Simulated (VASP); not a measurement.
G0W0@PBE gap of GaAs (zinc blende) on a 4×4×4 Γ-centred mesh, against NBANDS, at ENCUTGW = 200 and NOMEGA = 64; VASP with its GW potentials, 500 eV. The gap is the smallest on this mesh. Fit it as a straight line in 1/NBANDS.

| NBANDS | gap (eV) |
|---|---|
| 96 | 1.389 |
| 144 | 1.388 |
| 224 | 1.347 |
| 320 | 1.345 |

Task: Fit the rows as the text says and predict the value at 448.

Result: The intercept, the limit in NBANDS alone, is 1.325 eV. The line misses the rows by up to 0.016 and gives 1.340 at 448. The run gave 1.342, +0.002 from the line.

Left out are failed runs, those that VASP or the mesh makes unfit, and the lowest settings.

The compound is GaAs in the zinc blende structure. The cell was not relaxed at this level.
